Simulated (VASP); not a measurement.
# Rb2PdBrCl6 (a cell with a defect) in VASP: a series of runs

The runs below take Rb2PdBrCl6 (a cell with a defect) through single point, with PBE.

All numbers are computed with VASP 6.6.1; they aren't measurements. Logs are shortened: lines on timing, memory, paths and dates and some standing lists are left out, and cuts for length are marked.

**1. The crystal as given**

The cell holds a defect, 10 atoms: a = 7.483 Å, b = 7.579 Å, c = 7.521 Å, α = 58.97°, β = 60.07°, γ = 60.44°.

The cell was built by a generator and needn't be a form met in nature.

**2. Single point, PBE**

The input, INCAR:

```
SYSTEM = Rb2PdBrCl6
  PREC = Accurate
  ENCUT = 520
  EDIFF = 1E-7
  ISMEAR = -1
  SIGMA = 0.05
  LREAL = .False.
  LASPH = .True.
  NELM = 100
  ALGO = Fast
  ISIF = 2
  LWAVE = .False.
  LCHARG = .False.
  GGA = PE
  NBANDS = 50
```

The input, KPOINTS:

```
regular mesh
0
Gamma
  3 3 3
  0 0 0
```

The input, POSCAR:

```
Rb2PdBrCl6
1.0
    0.0029070000      5.2961990000      5.2867080000
    5.4248320000     -0.0033320000      5.2929480000
    5.3788540000      5.2564610000      0.0426460000
Pd Rb Cl Br
1 2 6 1
Direct
    0.9915389151      0.9821187322     -0.0004946276
    0.2255358883      0.2484820606      0.2959477862
    0.7663050283      0.7366233922      0.7456447417
    0.7693664464      0.2395601934      0.2567323167
    0.2507703710      0.7524507039      0.2083859041
    0.2411626117      0.7528497794      0.7593902652
    0.7789002577      0.2268910098      0.7050476043
    0.2200693857      0.2187392849      0.8103633945
    0.7539523675      0.8072744851      0.2116521104
    0.3906195003      0.6481438375      0.4859103889
```

Potentials or basis: VASP PAW PBE potentials, release 64 (Pd, Rb_sv, Cl, Br).

Started as:

```bash
cat potpaw_PBE.64/Pd/POTCAR potpaw_PBE.64/Rb_sv/POTCAR potpaw_PBE.64/Cl/POTCAR potpaw_PBE.64/Br/POTCAR > POTCAR
mpirun -np 1 vasp_std > vasp.out
```

OUTCAR:

```text
SYSTEM = Rb2PdBrCl6
   PREC = Accurate
   ENCUT = 520
   EDIFF = 1E-7
   ISMEAR = -1
   LREAL = .False.
   LASPH = .True.
   NELM = 100
   ISIF = 2
   GGA = PE

 ion  position               nearest neighbor table
   1  0.992  0.982  1.000-   9 2.19   8 2.48   5 2.48   6 2.54   7 2.69   4 2.79   2 4.29   3 4.46
                             2 4.52   3 4.55
   2  0.226  0.248  0.296-   7 3.23   6 3.57   4 3.61   5 3.61  10 3.71   9 3.72   8 3.74   8 3.79
                             6 3.87   4 3.90   9 3.94   5 4.04   1 4.29   1 4.52   3 5.07   3 5.13
   3  0.766  0.737  0.746-   7 3.61   6 3.67   5 3.69   4 3.69   8 3.70   4 3.75   9 3.76   9 3.81
                             6 3.82   5 3.85  10 3.90   8 3.93   7 3.98   1 4.46   1 4.55   2 5.07
   4  0.769  0.240  0.257-   1 2.79   2 3.61   3 3.69   3 3.75   2 3.90
   5  0.251  0.752  0.208-  10 2.40   1 2.48   2 3.61   3 3.69   3 3.85   2 4.04
   6  0.241  0.753  0.759-  10 2.15   1 2.54   2 3.57   3 3.67   3 3.82   2 3.87
   7  0.779  0.227  0.705-   1 2.69   2 3.23   3 3.61   3 3.98
   8  0.220  0.219  0.810-   1 2.48   3 3.70   2 3.74   2 3.79   3 3.93
   9  0.754  0.807  0.212-   1 2.19   2 3.72   3 3.76   3 3.81   2 3.94
  10  0.391  0.648  0.486-   6 2.15   5 2.40   2 3.71   3 3.90

  LATTYP: Found a triclinic cell.
 ALAT       =     7.5817107874
 B/A-ratio  =     1.3923167138
 C/A-ratio  =     0.9996674373
 COS(alpha) =     0.0009515472
 COS(beta)  =     0.5127404496
 COS(gamma) =     0.7018938664

  Lattice vectors:

 A1 = (  -5.4219250000,   5.2995310000,  -0.0062400000)
 A2 = (  -0.0430710000,  10.5559920000,   0.0364060000)
 A3 = (  -5.4248320000,   0.0033320000,  -5.2929480000)

Analysis of symmetry for initial positions (statically):
=====================================================================
 Subroutine PRICEL returns:
 Original cell was already a primitive cell.

 Routine SETGRP: Setting up the symmetry group for a
 triclinic supercell.

 Subroutine GETGRP returns: Found  1 space group operations
 (whereof  1 operations were pure point group operations)
 out of a pool of  2 trial point group operations.

The static configuration has the point symmetry C_1 .

Analysis of symmetry for dynamics (positions and initial velocities):
=====================================================================
 Subroutine PRICEL returns:
 Original cell was already a primitive cell.

 Routine SETGRP: Setting up the symmetry group for a
 triclinic supercell.

 Subroutine GETGRP returns: Found  1 space group operations
 (whereof  1 operations were pure point group operations)
 out of a pool of  2 trial point group operations.

The dynamic configuration has the point symmetry C_1 .

 Subroutine INISYM returns: Found  1 space group operations
 (whereof  1 operations are pure point group operations),
 and found     1 'primitive' translations

----------------------------------------------------------------------------------------

                                     Primitive cell

  volume of cell :     300.3241

  direct lattice vectors                    reciprocal lattice vectors
     0.002907000  5.296199000  5.286708000    -0.092640987  0.094027258  0.095008508
     5.424832000 -0.003332000  5.292948000     0.091779238 -0.094685411  0.094804929
     5.378854000  5.256461000  0.042646000     0.093399516  0.095443957 -0.095666661

  length of vectors
     7.483248878  7.579189393  7.520922236     0.162634850  0.162409145  0.164271509

  position of ions in fractional coordinates (direct lattice)
     0.991538915  0.982118732  0.999505372
     0.225535888  0.248482061  0.295947786
     0.766305028  0.736623392  0.745644742
     0.769366446  0.239560193  0.256732317
     0.250770371  0.752450704  0.208385904
     0.241162612  0.752849779  0.759390265
     0.778900258  0.226891010  0.705047604
     0.220069386  0.218739285  0.810363395
     0.753952367  0.807274485  0.211652110
     0.390619500  0.648143838  0.485910389

  ion indices of the primitive-cell ions
   primitive index   ion index
                 1           1
                 2           2
                 3           3
                 4           4
                 5           5
                 6           6
                 7           7
                 8           8
                 9           9
                10          10

----------------------------------------------------------------------------------------

 KPOINTS: regular mesh

Automatic generation of k-mesh.
 Grid dimensions read from file:
 generate k-points for:    3    3    3

 Generating k-lattice:

  Cartesian coordinates                     Fractional coordinates (reciprocal lattice)
    -0.030880329  0.031342419  0.031669503     0.333333333 -0.000000000  0.000000000
     0.030593079 -0.031561804  0.031601643     0.000000000  0.333333333  0.000000000
     0.031133172  0.031814652 -0.031888887     0.000000000  0.000000000  0.333333333

  Length of vectors
     0.054211617  0.054136382  0.054757170

  Shift w.r.t. Gamma in fractional coordinates (k-lattice)
     0.000000000  0.000000000  0.000000000

 Subroutine IBZKPT returns following result:
 ===========================================

 Found     14 irreducible k-points:

 Following reciprocal coordinates:
            Coordinates               Weight
  0.000000  0.000000  0.000000      1.000000
  0.333333  0.000000 -0.000000      2.000000
 -0.000000  0.333333 -0.000000      2.000000
  0.333333  0.333333 -0.000000      2.000000
 -0.333333  0.333333  0.000000      2.000000
 -0.000000 -0.000000  0.333333      2.000000
  0.333333 -0.000000  0.333333      2.000000
 -0.333333 -0.000000  0.333333      2.000000
 -0.000000  0.333333  0.333333      2.000000
  0.333333  0.333333  0.333333      2.000000
 -0.333333  0.333333  0.333333      2.000000
  0.000000 -0.333333  0.333333      2.000000
  0.333333 -0.333333  0.333333      2.000000
 -0.333333 -0.333333  0.333333      2.000000
   k-points           NKPTS =     14   k-points in BZ     NKDIM =     14   number of bands    NBANDS=     50
   number of dos      NEDOS =    301   number of ions     NIONS =     10
   total plane-waves  NPLWV = 175616
   dimension x,y,z NGX =    56 NGY =   56 NGZ =   56
   dimension x,y,z NGXF=   112 NGYF=  112 NGZF=  112
   ions per type =               1   2   6   1
   NGX,Y,Z   is equivalent  to a cutoff of  12.44, 12.28, 12.38 a.u.
   NGXF,Y,Z  is equivalent  to a cutoff of  24.88, 24.57, 24.76 a.u.
 SYSTEM =  Rb2PdBrCl6
   PREC   = accura    normal or accurate (medium, high low for compatibility)
   ISTART =      0    job   : 0-new  1-cont  2-samecut
   ICHARG =      2    charge: 1-file 2-atom 10-const
   ISPIN  =      1    spin polarized calculation?
   LNONCOLLINEAR =      F non collinear calculations
   LSORBIT =      F    spin-orbit coupling
   LASPH  =      T    aspherical Exc in radial PAW
   ENCUT  =  520.0 eV  38.22 Ry    6.18 a.u.  13.91 14.09 13.98*2*pi/ulx,y,z
   NELM   =    100;   NELMIN=  2; NELMDL= -5     # of ELM steps
   EDIFF  = 0.1E-06   stopping-criterion for ELM
   LREAL  =      F    real-space projection
   EDIFFG = 0.1E-05   stopping-criterion for IOM
   NSW    =      0    number of steps for IOM
   IBRION =     -1    ionic relax: 0-MD 1-quasi-New 2-CG
   NFREE  =      0    steps in history (QN), initial steepest desc. (CG)
   ISIF   =      2    stress and relaxation
   ISYM   =      2    0-nonsym 1-usesym 2-fastsym
   POTIM  = 0.5000    time-step for ionic-motion
   TEBEG  =    0.0;   TEEND  =   0.0 temperature during run
   PSTRESS=    0.0 pullay stress
   NELECT =      77.0000    total number of electrons
   NUPDOWN=      -1.0000    fix difference up-down
   EMIN   =  10.00;   EMAX   =-10.00  energy-range for DOS
   EFERMI =   0.00;   METHOD = LEGACY
   ISMEAR =    -1;   SIGMA  =   0.05  broadening in eV -4-tet -1-fermi 0-gaus
   EFERMI_NEDOS =   21; number of points for ismear=-14 and -15
   IALGO  =     68    algorithm
   IMIX   =      4    mixing-type and parameters
     AMIX     =   0.40;   BMIX     =  1.00
     AMIX_MAG =   1.60;   BMIX_MAG =  1.00
  volume/ion in A,a.u.               =      30.03       202.67
  Fermi-wavevector in a.u.,A,eV,Ry     =   1.040020  1.965353 14.716628  1.081642
  Thomas-Fermi vector in A             =   2.174577
   LORBIT       =      0    0 simple, 1 ext, 2 COOP (PROOUT), +10 PAW based schemes
   GGA     = PE    functional components
   LHFCALC =     F    Hartree Fock is set to
   AEXX    =    0.0000 exact exchange contribution
   IVDW    =     0    specifies the selected vdW correction
   LEPSILON=     F    determine dielectric tensor
   LRPA    =     F    only Hartree local field effects (RPA)
 non-spin polarized calculation
 RMM-DIIS sequential band-by-band and
  energy-cutoff  :      520.00
  volume of cell :      300.32
 maximum number of plane-waves:      8102
   NGX = 27   NGY = 29   NGZ = 27

 number of electron      77.0000002 magnetization

 Free energy of the ion-electron system (eV)
  ---------------------------------------------------
  ext. energy  EPLUGINS =         0.00000000
  ---------------------------------------------------
  free energy    TOTEN  =       -27.33126249 eV

  energy without entropy =      -27.28031247  energy(sigma->0) =      -27.30578748

 E-fermi :   0.3863     XC(G=0):  -7.9642

 val. band max:        0.3751600393   @ k =   0.0000   0.0000   0.0000
 cond. band min:       0.3939985473   @ k =   0.3333   0.3333  -0.0000
 fundamental gap:      0.0188385080
 Fermi energy:         0.3862616083

 k-point     1 :       0.0000    0.0000    0.0000
  band No.  band energies     occupation
      1     -25.1350      2.00000
      2     -24.9816      2.00000
      3     -17.0057      2.00000
      4     -14.7409      2.00000
      5     -13.9716      2.00000
      6     -13.2900      2.00000
[... 42 lines left out ...]
     49       7.6377      0.00000
     50       7.8080      0.00000

 k-point     2 :       0.3333    0.0000   -0.0000
  band No.  band energies     occupation
      1     -25.1349      2.00000
      2     -24.9816      2.00000
      3     -17.0020      2.00000
      4     -14.7353      2.00000
      5     -14.0538      2.00000
      6     -13.2223      2.00000
[... 42 lines left out ...]
     49       7.8368      0.00000
     50       8.2982      0.00000

 k-point     3 :      -0.0000    0.3333   -0.0000
  band No.  band energies     occupation
      1     -25.1349      2.00000
      2     -24.9815      2.00000
      3     -17.0048      2.00000
      4     -14.7382      2.00000
      5     -13.9693      2.00000
      6     -13.3754      2.00000
[... 42 lines left out ...]
     49       7.9170      0.00000
     50       8.1107      0.00000

 k-point     4 :       0.3333    0.3333   -0.0000
  band No.  band energies     occupation
      1     -25.1349      2.00000
      2     -24.9815      2.00000
      3     -17.0027      2.00000
      4     -14.7346      2.00000
      5     -14.0458      2.00000
      6     -13.2556      2.00000
[... 469 lines left out ...]
 k-point    13 :       0.3333   -0.3333    0.3333
  band No.  band energies     occupation
      1     -25.1349      2.00000
      2     -24.9815      2.00000
      3     -16.9907      2.00000
      4     -14.8261      2.00000
      5     -14.0053      2.00000
      6     -13.2129      2.00000
[... 42 lines left out ...]
     49       8.2250      0.00000
     50       8.3276      0.00000

 k-point    14 :      -0.3333   -0.3333    0.3333
  band No.  band energies     occupation
      1     -25.1349      2.00000
      2     -24.9815      2.00000
      3     -16.9885      2.00000
      4     -14.8384      2.00000
      5     -14.0200      2.00000
      6     -13.1402      2.00000
[... 42 lines left out ...]
     49       8.1488      0.00000
     50       8.4434      0.00000

------------------------ aborting loop because EDIFF is reached ----------------------------------------

  FORCE on cell =-STRESS in cart. coord.  units (eV):
  Direction    XX          YY          ZZ          XY          YZ          ZX
  --------------------------------------------------------------------------------------
  -------------------------------------------------------------------------------------
  Total        3.9030691      0.9457582      4.6065057      3.6262044     -0.0248529     -2.0177870
  in kB       20.8222046      5.0454578     24.5749183     19.3451786     -0.1325862    -10.7645479
  external PRESSURE =      16.8141936 kB  Pullay stress =       0.0000000 kB

 VOLUME and BASIS-vectors are now :
 -----------------------------------------------------------------------------
  energy-cutoff  :      520.00
  volume of cell :      300.32
      direct lattice vectors                 reciprocal lattice vectors
     0.002907000  5.296199000  5.286708000    -0.092640987  0.094027258  0.095008508
     5.424832000 -0.003332000  5.292948000     0.091779238 -0.094685411  0.094804929
     5.378854000  5.256461000  0.042646000     0.093399516  0.095443957 -0.095666661

 POSITION                                       TOTAL-FORCE (eV/Angst)
 -----------------------------------------------------------------------------------
     10.70691     10.50198     10.48291         0.934406     -0.239321      2.638743
      2.94049      2.74929      2.52017        -0.066797     -0.083517      0.152282
      8.00900      7.97550      7.98194         0.071388     -0.033810     -0.039661
      2.68274      5.42342      5.34634        -0.540939     -0.204375     -0.185642
      5.20353      2.42100      5.31732        -0.628320     -1.921223     -0.484902
      8.16943      5.26644      5.29214         2.776327      1.007734     -0.344871
      5.02546      7.83051      5.34881         0.333471      1.044728     -0.111051
      5.54609      5.42445      2.35578        -0.448637     -0.331936     -0.640406
      5.51997      5.10293      8.26781        -0.234418      0.034047     -0.874236
      6.13085      4.62081      5.51641        -2.196482      0.727672     -0.110258
 -----------------------------------------------------------------------------------
    total drift:                                0.000553     -0.000267     -0.000162

  FREE ENERGIE OF THE ION-ELECTRON SYSTEM (eV)
  ---------------------------------------------------
  free  energy   TOTEN  =       -27.3312624893 eV

  energy  without entropy=      -27.2803124748  energy(sigma->0) =      -27.30578748
```

Wall time 4.2 min (1 thread of Intel Xeon 6975P-C (Granite Rapids), shared host); peak memory 0.54 GiB.

What came out:

```
Free energy            : -27.3313 eV
Pressure               : 1.7 GPa
Largest force          : 2.974 eV/Å
Band gap on the k mesh : none (metal or under the smearing width)
```

Forces on the atoms (eV/Å):
```
Pd   0.934 -0.239  2.639
Rb  -0.067 -0.084  0.152
Rb   0.071 -0.034 -0.040
Cl  -0.541 -0.204 -0.186
Cl  -0.628 -1.921 -0.485
Cl   2.776  1.008 -0.345
Cl   0.333  1.045 -0.111
Cl  -0.449 -0.332 -0.640
Cl  -0.234  0.034 -0.874
Br  -2.196  0.728 -0.110
```

Stress tensor (GPa, compression positive):
```
 2.08  1.93 -1.08
 1.93  0.50 -0.01
-1.08 -0.01  2.46
```

Caveat: an odd number of electrons without spin polarisation forces a metal; a magnetic or distorted state may lie lower.

**3. Single point, PBE**

The input, INCAR:

```
SYSTEM = Rb2PdBrCl6
PREC = Accurate
ENCUT = 520
EDIFF = 1E-6
ISMEAR = -1
SIGMA = 0.05
LREAL = .False.
LASPH = .True.
NELM = 100
ALGO = Fast
ISIF = 2
LWAVE = .False.
LCHARG = .False.
GGA = PE
NBANDS = 50
```

KPOINTS is that of step 2.

The input, POSCAR:

```
Rb2PdBrCl6
1.0
    0.0029070000      5.2961990000      5.2867080000
    5.4248320000     -0.0033320000      5.2929480000
    5.3788540000      5.2564610000      0.0426460000
Pd Rb Cl Br
1 2 6 1
Direct
    0.9906628052      0.9916427809     -0.0057367884
    0.2290485870      0.2399103966      0.2984980739
    0.7680186627      0.7405385413      0.7454298245
    0.7771014547      0.2444384026      0.2440268313
    0.2330620445      0.7526457748      0.1894451131
    0.2305957061      0.7575910841      0.7848713318
    0.7926883951      0.2318029576      0.6941546569
    0.1868380197      0.2149530206      0.8235188829
    0.7628181726      0.8040148242      0.2014821634
    0.4000015437      0.6370323356      0.4966377218
```

Potentials or basis: VASP PAW PBE potentials, release 64 (Pd, Rb_sv, Cl, Br).

Started as:

```bash
cat potpaw_PBE.64/Pd/POTCAR potpaw_PBE.64/Rb_sv/POTCAR potpaw_PBE.64/Cl/POTCAR potpaw_PBE.64/Br/POTCAR > POTCAR
mpirun -np 1 vasp_std > vasp.out
```

Wall time 3.5 min (1 thread of Intel Xeon 6975P-C (Granite Rapids), shared host); peak memory 0.55 GiB.

Results (log left out):

```
Free energy            : -28.0308 eV
Pressure               : 2.1 GPa
Largest force          : 1.589 eV/Å
Band gap on the k mesh : none (metal or under the smearing width)
```

Forces on the atoms (eV/Å):
```
Pd   0.893 -0.845  0.954
Rb  -0.148 -0.075  0.221
Rb   0.037 -0.023 -0.029
Cl  -0.312 -0.258 -0.356
Cl   0.000 -0.145 -0.327
Cl   0.626  0.253 -0.137
Cl   0.492  1.018 -0.325
Cl  -0.328 -0.150  1.548
Cl  -0.165 -0.067 -1.136
Br  -1.094  0.292 -0.414
```

Stress tensor (GPa, compression positive):
```
 1.02  0.80 -0.82
 0.80  0.25  0.26
-0.82  0.26  5.12
```

Levels at points of the mesh, in eV from the Fermi level:
```
           k point  band 34  band 35  band 36  band 37  band 38  band 39  band 40  band 41  band 42  band 43
(0.00, 0.00, 0.00)    -0.79    -0.68    -0.40    -0.27    -0.24     0.05     1.51     1.92     4.50     6.12
```

Caveat: an odd number of electrons without spin polarisation forces a metal; a magnetic or distorted state may lie lower.

(Continued in part 2 of 2.)
